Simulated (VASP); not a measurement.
# ThSi2 (I4/mmm) in VASP: a series of runs

The runs below take ThSi2 through single point, relaxation of shape and atoms at fixed volume, with PBE.

All numbers are computed with VASP 6.6.1; they aren't measurements. Logs are shortened: lines on timing, memory, paths and dates and some standing lists are left out, and cuts for length are marked.

## 1. The structure

It takes space group I4/mmm (No. 139, tetragonal). The conventional cell has a = 3.830 Å, b = 3.830 Å, c = 9.374 Å, α = 90.00°, β = 90.00°, γ = 90.00°. Around Th (site symmetry 4/mmm) lie 10 Si at 3.12 to 3.14 Å. Around Si (site symmetry 4mm) lie 5 Si at 3.09 to 3.15 Å and 5 Th at 3.12 to 3.14 Å.

The cell comes from a database or a generator and needn't be the stable form of this composition.

## 2. Single point, PBE

Contents of INCAR:

```
  PREC = Accurate
  ENCUT = 520
  EDIFF = 1E-7
  ISMEAR = 0
  SIGMA = 0.05
  LREAL = F
  LASPH = T
  NELM = 100
  ALGO = Normal
  ISIF = 2
  LWAVE = F
  LCHARG = F
  GGA = PE
  NBANDS = 17
```

Contents of KPOINTS:

```
regular mesh
0
Gamma
  8 8 8
```

Contents of POSCAR:

```
ThSi2
1.0
   -1.9149370901      1.9149370901      4.6868897502
    1.9149370901     -1.9149370901      4.6868897502
    1.9149370901      1.9149370901     -4.6868897502
Th Si
1 2
Direct
    0.0000000000      0.0000000000      0.0000000000
    0.3353000000      0.3353000000      0.0000000000
    0.6647000000      0.6647000000      0.0000000000
```

Potentials or basis: VASP PAW PBE potentials, release 64 (Th, Si).

Started as:

```sh
$ cat potpaw_PBE.64/Th/POTCAR potpaw_PBE.64/Si/POTCAR > POTCAR
$ mpirun -np 1 vasp_std > vasp.out
```

OUTCAR:

```text
PREC = Accurate
   ENCUT = 520
   EDIFF = 1E-7
   ISMEAR = 0
   LREAL = F
   LASPH = T
   NELM = 100
   ISIF = 2
   GGA = PE

 ion  position               nearest neighbor table
   1  0.000  0.000  0.000-   3 3.12   3 3.12   3 3.12   2 3.12   2 3.12   2 3.12   3 3.12   2 3.12
                             2 3.14   3 3.14
   2  0.335  0.335  0.000-   3 3.09   1 3.12   1 3.12   1 3.12   1 3.12   1 3.14   3 3.15   3 3.15
                             3 3.15   3 3.15
   3  0.665  0.665  0.000-   2 3.09   1 3.12   1 3.12   1 3.12   1 3.12   1 3.14   2 3.15   2 3.15
                             2 3.15   2 3.15

  LATTYP: Found a body centered tetragonal cell.
 ALAT       =     3.8298741802
 C/A-ratio  =     2.4475424151

  Lattice vectors:

 A1 = (  -1.9149370901,   1.9149370901,   4.6868897502)
 A2 = (   1.9149370901,  -1.9149370901,   4.6868897502)
 A3 = (   1.9149370901,   1.9149370901,  -4.6868897502)

Analysis of symmetry for initial positions (statically):
=====================================================================
 Subroutine PRICEL returns:
 Original cell was already a primitive cell.

 Routine SETGRP: Setting up the symmetry group for a
 body centered tetragonal supercell.

 Subroutine GETGRP returns: Found 16 space group operations
 (whereof 16 operations were pure point group operations)
 out of a pool of 16 trial point group operations.

The static configuration has the point symmetry D_4h.

Analysis of symmetry for dynamics (positions and initial velocities):
=====================================================================
 Subroutine PRICEL returns:
 Original cell was already a primitive cell.

 Routine SETGRP: Setting up the symmetry group for a
 body centered tetragonal supercell.

 Subroutine GETGRP returns: Found 16 space group operations
 (whereof 16 operations were pure point group operations)
 out of a pool of 16 trial point group operations.

The dynamic configuration has the point symmetry D_4h.

 Subroutine INISYM returns: Found 16 space group operations
 (whereof 16 operations are pure point group operations),
 and found     1 'primitive' translations

----------------------------------------------------------------------------------------

                                     Primitive cell

  volume of cell :      68.7470
[... 89 lines left out ...]
   ENCUT  =  520.0 eV  38.22 Ry    6.18 a.u.  10.06 10.06 10.06*2*pi/ulx,y,z
   NELM   =    100;   NELMIN=  2; NELMDL= -5     # of ELM steps
   EDIFF  = 0.1E-06   stopping-criterion for ELM
   LREAL  =      F    real-space projection
   EDIFFG = 0.1E-05   stopping-criterion for IOM
   NSW    =      0    number of steps for IOM
   IBRION =     -1    ionic relax: 0-MD 1-quasi-New 2-CG
   NFREE  =      0    steps in history (QN), initial steepest desc. (CG)
   ISIF   =      2    stress and relaxation
   ISYM   =      2    0-nonsym 1-usesym 2-fastsym
   POTIM  = 0.5000    time-step for ionic-motion
   TEBEG  =    0.0;   TEEND  =   0.0 temperature during run
   PSTRESS=    0.0 pullay stress
   NELECT =      20.0000    total number of electrons
   NUPDOWN=      -1.0000    fix difference up-down
   EMIN   =  10.00;   EMAX   =-10.00  energy-range for DOS
   EFERMI =   0.00;   METHOD = LEGACY
   ISMEAR =     0;   SIGMA  =   0.05  broadening in eV -4-tet -1-fermi 0-gaus
   EFERMI_NEDOS =   21; number of points for ismear=-14 and -15
   IALGO  =     38    algorithm
   IMIX   =      4    mixing-type and parameters
     AMIX     =   0.40;   BMIX     =  1.00
     AMIX_MAG =   1.60;   BMIX_MAG =  1.00
  volume/ion in A,a.u.               =      22.92       154.64
  Fermi-wavevector in a.u.,A,eV,Ry     =   1.084760  2.049899 16.010027  1.176704
  Thomas-Fermi vector in A             =   2.220857
   LORBIT       =      0    0 simple, 1 ext, 2 COOP (PROOUT), +10 PAW based schemes
   GGA     = PE    functional components
   LHFCALC =     F    Hartree Fock is set to
   AEXX    =    0.0000 exact exchange contribution
   IVDW    =     0    specifies the selected vdW correction
   LEPSILON=     F    determine dielectric tensor
   LRPA    =     F    only Hartree local field effects (RPA)
 non-spin polarized calculation
 Gauss-broadening in eV      SIGMA  =   0.05
  energy-cutoff  :      520.00
  volume of cell :       68.75
 maximum number of plane-waves:      1881
   NGX = 21   NGY = 21   NGZ = 21

 number of electron      19.9999999 magnetization

 Free energy of the ion-electron system (eV)
  ---------------------------------------------------
  ext. energy  EPLUGINS =         0.00000000
  ---------------------------------------------------
  free energy    TOTEN  =       -18.22319980 eV

  energy without entropy =      -18.21684558  energy(sigma->0) =      -18.22002269

 E-fermi :   7.0046     XC(G=0): -10.5263

 val. band max:        6.9856846688   @ k =   0.5000   0.5000   0.1250
 cond. band min:       7.0100938235   @ k =  -0.3750   0.5000   0.2500
 fundamental gap:      0.0244091547
 Fermi energy:         7.0045986900

 k-point     1 :       0.0000    0.0000    0.0000
  band No.  band energies     occupation
      1     -32.1733      2.00000
      2     -10.2466      2.00000
      3      -9.8195      2.00000
      4      -9.8195      2.00000
      5      -2.7350      2.00000
      6       2.7624      2.00000
[... 457 lines left out ...]
      4     -10.1334      2.00000
      5      -0.0347      2.00000
      6       0.3280      2.00000
[... 9 lines left out ...]
     16      10.0133      0.00000
     17      10.0554      0.00000

 [... further k-points ...]

------------------------ aborting loop because EDIFF is reached ----------------------------------------

  FORCE on cell =-STRESS in cart. coord.  units (eV):
  Direction    XX          YY          ZZ          XY          YZ          ZX
  --------------------------------------------------------------------------------------
  -------------------------------------------------------------------------------------
  Total       -1.2114846     -1.2114846     -2.0944966      0.0000000     -0.0000000      0.0000000
  in kB      -28.2341498    -28.2341498    -48.8131103      0.0000000     -0.0000000      0.0000000
  external PRESSURE =     -35.0938033 kB  Pullay stress =       0.0000000 kB

 VOLUME and BASIS-vectors are now :
 -----------------------------------------------------------------------------
  energy-cutoff  :      520.00
  volume of cell :       68.75
      direct lattice vectors                 reciprocal lattice vectors
    -1.914937090  1.914937090  4.686889750     0.000000000  0.261105183  0.106680555
     1.914937090 -1.914937090  4.686889750     0.261105183  0.000000000  0.106680555
     1.914937090  1.914937090 -4.686889750     0.261105183  0.261105183  0.000000000

 POSITION                                       TOTAL-FORCE (eV/Angst)
 -----------------------------------------------------------------------------------
      0.00000      0.00000      0.00000        -0.000000     -0.000000     -0.000000
      0.00000      0.00000      3.14303        -0.000000     -0.000000     -0.598730
      0.00000      0.00000      6.23075         0.000000      0.000000      0.598730
 -----------------------------------------------------------------------------------
    total drift:                               -0.000000      0.000000      0.000000

  FREE ENERGIE OF THE ION-ELECTRON SYSTEM (eV)
  ---------------------------------------------------
  free  energy   TOTEN  =       -18.2231998047 eV

  energy  without entropy=      -18.2168455809  energy(sigma->0) =      -18.22002269
```

stdout:

```text
POSCAR found type information on POSCAR ThSi
 POSCAR found :  2 types and       3 ions
 scaLAPACK will be used
 LDA part: xc-table for (Slater+PW92), standard interpolation
 POSCAR, INCAR and KPOINTS ok, starting setup
 FFT: planning ... GRIDC
 FFT: planning ... GRID_SOFT
 FFT: planning ... GRID
 WAVECAR not read
 entering main loop
```

Wall time 51 s (1 thread of AMD EPYC 9R45 (Zen 5), shared host); peak memory 0.26 GiB.

What came out:

| Property | Result |
| --- | --- |
| Free energy | -18.2232 eV |
| Pressure | -3.5 GPa |
| Largest force | 0.599 eV/Å |
| Band gap on the k mesh | none (metal or under the smearing width) |

Forces in eV/Å, atoms in the order of the input:
```
Th   0.000  0.000  0.000
Si   0.000  0.000 -0.599
Si   0.000  0.000  0.599
```

Caveat: spin-orbit coupling is left out, which moves the levels of the heavy elements.

## 3. Single point, PBE

This run uses another cell than the first one, of 20.41 Å³/atom, 0.891 times its volume.

Contents of INCAR:

```
SYSTEM = ThSi2
ALGO = Normal
EDIFF = 1E-6
ENCUT = 520
GGA = PE
ISIF = 2
ISMEAR = 0
LASPH = .True.
LCHARG = .False.
LREAL = .False.
LWAVE = .False.
NBANDS = 17
NELM = 100
PREC = Accurate
SIGMA = 0.05
```

Contents of KPOINTS:

```
k-points
0
Gamma
  14 14 14
  0 0 0
```

Contents of POSCAR:

```
ThSi2
1.0
   -1.7231430206      1.7231430206      5.1562280637
    1.7231430206     -1.7231430206      5.1562280637
    1.7231430206      1.7231430206     -5.1562280637
Th Si
1 2
Direct
    0.0000000000      0.0000000000      0.0000000000
    0.2953466262      0.2953466262      0.0000000000
    0.7046533738      0.7046533738      0.0000000000
```

Potentials or basis: VASP PAW PBE potentials, release 64 (Th, Si).

Started as:

```sh
$ cat potpaw_PBE.64/Th/POTCAR potpaw_PBE.64/Si/POTCAR > POTCAR
$ mpirun -np 1 vasp_std > vasp.out
```

Run time: 4.3 min. Hardware: 1 thread of AMD EPYC 9R45 (Zen 5), shared host; peak memory 0.46 GiB.

The run converged. Its results:

| Quantity | Value |
| --- | --- |
| Free energy | -19.1676 eV |
| Pressure | 0.3 GPa |
| Band gap on the k mesh | none (metal or under the smearing width) |

Forces on the atoms (eV/Å):
```
Th   0.000  0.000  0.000
Si   0.000  0.000 -0.002
Si   0.000  0.000  0.002
```

Stress tensor (GPa, compression positive):
```
0.34 0.00 0.00
0.00 0.34 0.00
0.00 0.00 0.22
```

Levels at points of the mesh, in eV from the Fermi level:
```tsv
k point	band 6	band 7	band 8	band 9	band 10	band 11	band 12	band 13	band 14	band 15
(0.00, 0.00, 0.00)	-3.81	-3.71	-1.33	-1.33	-1.14	0.85	0.93	2.25	2.25	2.71
(0.50, 0.00, 0.00)	-7.85	-3.61	-1.71	-0.99	0.72	1.12	1.27	1.50	2.21	2.65
(0.50, 0.50, 0.00)	-5.91	-5.53	-4.67	-3.25	-1.54	-0.28	1.28	2.35	2.47	2.94
(0.50, 0.50, 0.50)	-6.52	-1.60	-1.42	-0.78	-0.78	-0.07	1.61	2.08	2.35	2.35
```

Caveat: spin-orbit coupling is left out, which moves the levels of the heavy elements.

(Part 1 of 2 ends here.)
